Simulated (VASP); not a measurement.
These are PBE GGA, VASP's PBE PAW potentials (set 64) (plane waves; VASP 6.6.1) values and carry that method's errors.

Input for VASP

### INCAR
```
SYSTEM=NiBr2
PREC=Accurate; ENCUT=300; LREAL=F
LASPH=T
EDIFF=1E-6; NELM=100; ALGO=Normal
LMAXMIX=4
ISMEAR=-1; SIGMA=0.1
GGA=PE
MAGMOM=2.0 0.0 0.0
ISPIN=2
ISIF=2
LWAVE=F; LCHARG=F; LORBIT=11
```

**KPOINTS**
```
kpoints
0
G
 4 4 1
```

**POSCAR**
```
NiBr2
1
    3.2341440000     0.0000000000     0.0000000000
   -1.6170720000     2.8008510000     0.0000000000
    0.0000000000     0.0000000000    17.0819680000
Ni Br
1 2
Direct
  0.6666670000   0.3333330000   0.5000000000
  0.3333330000   0.6666670000   0.4097890000
  0.3333330000   0.6666670000   0.5902110000
```

POTCAR, in this order: Ni Br (PBE.64 set). Program: vasp_std.

Output

**OSZICAR**
```
       N       E                     dE             d eps       ncg     rms          rms(c)
DAV:   1     0.149726933120E+03    0.14973E+03   -0.73153E+03   272   0.761E+02
DAV:   2     0.683238289386E+01   -0.14289E+03   -0.13967E+03   357   0.217E+02
DAV:   3    -0.888001128966E+01   -0.15712E+02   -0.15430E+02   326   0.787E+01
DAV:   4    -0.919971477175E+01   -0.31970E+00   -0.31943E+00   363   0.132E+01
DAV:   5    -0.920473847174E+01   -0.50237E-02   -0.50234E-02   342   0.142E+00    0.152E+01
DAV:   6    -0.104858806819E+02   -0.12811E+01   -0.19861E+01   323   0.861E+01    0.214E+01
DAV:   7    -0.823963568599E+01    0.22462E+01   -0.52841E+00   334   0.625E+01    0.775E+00
DAV:   8    -0.845318510734E+01   -0.21355E+00   -0.25658E+00   382   0.315E+01    0.509E+00
DAV:   9    -0.832026623961E+01    0.13292E+00   -0.60817E-01   374   0.151E+01    0.176E+00
DAV:  10    -0.835557059480E+01   -0.35304E-01   -0.81353E-02   372   0.401E+00    0.584E-01
DAV:  11    -0.838420196342E+01   -0.28631E-01   -0.11129E-02   357   0.936E-01    0.275E-01
DAV:  12    -0.839406773523E+01   -0.98658E-02   -0.73023E-04   297   0.383E-01    0.174E-01
DAV:  13    -0.840860361144E+01   -0.14536E-01   -0.41409E-04   288   0.303E-01    0.786E-02
DAV:  14    -0.841486548604E+01   -0.62619E-02   -0.62225E-05   311   0.820E-02    0.355E-02
DAV:  15    -0.841943327555E+01   -0.45678E-02   -0.98367E-05   301   0.439E-02    0.223E-02
DAV:  16    -0.842195707731E+01   -0.25238E-02   -0.35762E-05   320   0.415E-02    0.107E-02
DAV:  17    -0.842310671389E+01   -0.11496E-02   -0.88600E-06   303   0.241E-02    0.895E-03
DAV:  18    -0.842370178498E+01   -0.59507E-03   -0.48602E-06   285   0.171E-02    0.529E-03
DAV:  19    -0.842375491114E+01   -0.53126E-04   -0.48797E-06   279   0.804E-03    0.198E-03
DAV:  20    -0.842374366825E+01    0.11243E-04   -0.10661E-06   263   0.595E-03    0.115E-03
DAV:  21    -0.842376378520E+01   -0.20117E-04   -0.84757E-08   255   0.211E-03    0.890E-04
DAV:  22    -0.842378071789E+01   -0.16933E-04   -0.21202E-07   248   0.195E-03    0.761E-04
DAV:  23    -0.842379305253E+01   -0.12335E-04   -0.51470E-07   265   0.325E-03    0.509E-04
DAV:  24    -0.842379711324E+01   -0.40607E-05   -0.34987E-07   254   0.191E-03    0.274E-04
DAV:  25    -0.842379713037E+01   -0.17129E-07   -0.16506E-08   255   0.635E-04
   1 F= -.84237971E+01 E0= -.83793281E+01  d E =-.889381E-01  mag=     1.8077
```

File OUTCAR:
```
------------------------ aborting loop because EDIFF is reached ----------------------------------------
  FORCE on cell =-STRESS in cart. coord.  units (eV):
  Direction    XX          YY          ZZ          XY          YZ          ZX
  --------------------------------------------------------------------------------------
  Total        6.9302569      6.9302575      4.5039891      0.0000000     -0.0000000     -0.0000000
  in kB       71.7583843     71.7583913     46.6359313      0.0000000     -0.0000000     -0.0000000
  external PRESSURE =      63.3842356 kB  Pullay stress =       0.0000000 kB
  volume of cell :      154.73
      direct lattice vectors                 reciprocal lattice vectors
     3.234144000  0.000000000  0.000000000     0.309200827  0.178517172  0.000000000
    -1.617072000  2.800851000  0.000000000     0.000000000  0.357034344  0.000000000
     0.000000000  0.000000000 17.081968000     0.000000000  0.000000000  0.058541264
 POSITION                                       TOTAL-FORCE (eV/Angst)
 -----------------------------------------------------------------------------------
      1.61707      0.93362      8.54098         0.000000      0.000000      0.000000
     -0.00000      1.86723      7.00000        -0.000000      0.000000     -1.474413
     -0.00000      1.86723     10.08197        -0.000000      0.000000      1.474413
 -----------------------------------------------------------------------------------
    total drift:                                0.001748     -0.001012      0.000000
  FREE ENERGIE OF THE ION-ELECTRON SYSTEM (eV)
  ---------------------------------------------------
  free  energy   TOTEN  =        -8.4237971304 eV

  energy  without entropy=       -8.3348590564  energy(sigma->0) =       -8.37932809

 total charge

# of ion       s       p       d       tot
------------------------------------------
    1        0.366   0.444   8.368   9.179
    2        1.627   3.224   0.054   4.905
    3        1.627   3.224   0.054   4.905
--------------------------------------------------
tot          3.620   6.892   8.476  18.989

 magnetization (x)

# of ion       s       p       d       tot
------------------------------------------
    1       -0.003  -0.004   1.128   1.121
    2        0.015   0.258   0.001   0.274
    3        0.015   0.258   0.001   0.274
--------------------------------------------------
tot          0.027   0.511   1.131   1.670
```
(Selected blocks of OUTCAR.)

**OUTCAR**
```
 val. band max:       -1.2900391442   @ k =   0.0000   0.0000   0.0000

 cond. band min:      -1.2437320803   @ k =   0.2500  -0.0000   0.0000


 Fermi energy:        -1.2543714822

 spin component 1

 k-point     1 :       0.0000    0.0000    0.0000
  band No.  band energies     occupation
      1     -18.5448      1.00000
      2     -17.7196      1.00000
      3      -8.1058      1.00000
      4      -4.7132      1.00000
      5      -4.6897      1.00000
      6      -4.6896      1.00000
      7      -4.5307      1.00000
      8      -4.5307      1.00000
      9      -3.6008      1.00000
     10      -1.4668      0.89325
     11      -1.4668      0.89323
     12      -1.2901      0.58828
     13      -1.2900      0.58824
     14       2.4184      0.00000
     15       3.4364      0.00000
     16       3.8251      0.00000
     17       4.8845      0.00000

 k-point     2 :       0.2500   -0.0000    0.0000
  band No.  band energies     occupation
      1     -17.9193      1.00000
      2     -17.1874      1.00000
      3      -7.3914      1.00000
      4      -6.4712      1.00000
      5      -5.9267      1.00000
      6      -5.1312      1.00000
      7      -4.5171      1.00000
      8      -4.3513      1.00000
      9      -3.7313      1.00000
     10      -2.6049      1.00000
     11      -2.5008      1.00000
     12      -2.1134      0.99981
     13      -1.5325      0.94163
     14       3.7906      0.00000
     15       4.4629      0.00000
     16       4.5453      0.00000
     17       5.2440      0.00000

 k-point     3 :       0.5000   -0.0000    0.0000
  band No.  band energies     occupation
      1     -17.1161      1.00000
      2     -16.5236      1.00000
      3      -8.5444      1.00000
      4      -7.5596      1.00000
      5      -6.5037      1.00000
      6      -5.5248      1.00000
      7      -4.8993      1.00000
      8      -4.1684      1.00000
      9      -3.7003      1.00000
...
```

At this cut-off the stress carries a Pulay error, which pulls relaxed volumes low. The cell holds a wide vacuum, so values per volume refer to the whole cell.  The moments were started parallel, and other spin orders were not tried in this run.

The cell is a single sheet with vacuum in a hypothetical, unrelaxed structure: Ni sits in trigonal prisms of Br (P-6m2), whereas the known layers of NiBr2 have octahedral Ni. Levels near the Fermi energy are partly filled, so this run is metallic, and the printed band edges are not a gap.
